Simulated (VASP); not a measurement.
Level of theory: PBEsol GGA, VASP's PBE PAW potentials (set 64) (plane waves; VASP).

Input for VASP

### POSCAR
```
HfGe2
7.5896150
  0.2486058407  -0.9686047557   0.0000000000
  0.2486058407   0.9686047557   0.0000000000
  0.0000000000   0.0000000000   0.4943163690
Hf Ge
2 4
Cart
  0.2486058407  -0.7666481921   0.1235790923
  0.2486058407   0.7666481921   0.3707372768
  0.2486058407   0.4841014978   0.1235790923
  0.2486058407  -0.4841014978   0.3707372768
  0.2486058407  -0.1189819373   0.1235790923
  0.2486058407   0.1189819373   0.3707372768
```

### INCAR
```
# general
SYSTEM  = HfGe2
PREC    = Accurate
ENCUT   = 400   # plane-wave cut-off (eV)
LREAL   = F   # projection in real space or not
LASPH   = T

# electronic loop
EDIFF   = 1E-7   # SCF stop (eV)
NELM    = 100
ALGO    = Normal   # blocked Davidson
LMAXMIX = 6   # l cut-off of mixed one-centre charges

# smearing
ISMEAR  = -5   # tetrahedra, Bloechl

# functional
GGA     = PS

# ions
ISIF    = 2

# output
LWAVE   = F
LCHARG  = T
LORBIT  = 11
NEDOS   = 601   # DOS grid

# other
LEFG    = T
```

**KPOINTS**
```
kpoints
0
gamma
 9 9 9
```

POTCAR, in this order: Hf_pv Ge_d (PBE.64 set). Program: vasp_std.

What will the output report for the number of irreducible k-points (NKPTS), number of bands (NBANDS), largest plane-wave count, number of space-group operations, FFT grid (NGX, NGY, NGZ)?

```
Quantity                                      Result
--------------------------------------  ------------
number of irreducible k-points (NKPTS)           125
number of bands (NBANDS)                          45
largest plane-wave count                        1907
number of space-group operations                   8
FFT grid (NGX, NGY, NGZ)                50 × 50 × 24
```

The structure comes from a measured HfGe2 entry (Cmcm) of the Crystallography Open Database, whose conditions weren't checked. It was relaxed first.
